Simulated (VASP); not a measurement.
Given:

```
Os
1.0
    4.34160     0.00000     0.00000
    0.00000     2.75542     0.00000
    0.00000     0.00000    29.45728
Os
12
Cartesian
  1.08540   1.37771   9.16068
  3.25620   0.00000   8.36528
  1.08540   0.00000  11.54696
  3.25620   1.37771  10.75152
  1.08540   1.37771  13.93320
  3.25620   0.00000  13.13780
  1.08540   0.00000  16.31948
  3.25620   1.37771  15.52407
  1.08540   1.37771  18.70575
  3.25620   0.00000  17.91032
  1.08540   0.00000  21.09200
  3.25620   1.37771  20.29659
```

Computed with PBE GGA, VASP's PBE PAW potentials (set 64) (plane waves; VASP 6.6.1). Run with PREC = Normal, EDIFF = 1E-5, 400 eV cut-off, 7×10×1 Γ-centred mesh, first-order Methfessel-Paxton smearing of 0.10 eV, potentials Os.

The ions are relaxed. Which structure does the run end with?

```
Os
1.0
    4.34160     0.00000     0.00000
    0.00000     2.75542     0.00000
    0.00000     0.00000    29.45728
Os
12
Cartesian
  1.08540   1.37771   9.14911
  3.25620   2.75542   8.48748
  1.08540   2.75542  11.53173
  3.25620   1.37771  10.74543
  1.08540   1.37771  13.93133
  3.25620   2.75542  13.14706
  1.08540   2.75542  16.31022
  3.25620   1.37771  15.52594
  1.08540   1.37771  18.71184
  3.25620   2.75542  17.92555
  1.08540   2.75542  20.96980
  3.25620   1.37771  20.30817
```

How much energy does the relaxation gain?

The energy (σ→0) changes by -16.1 meV/atom, in 12 ionic steps.

The cell is a thin slab with vacuum, built from Os (hcp): (100) face.
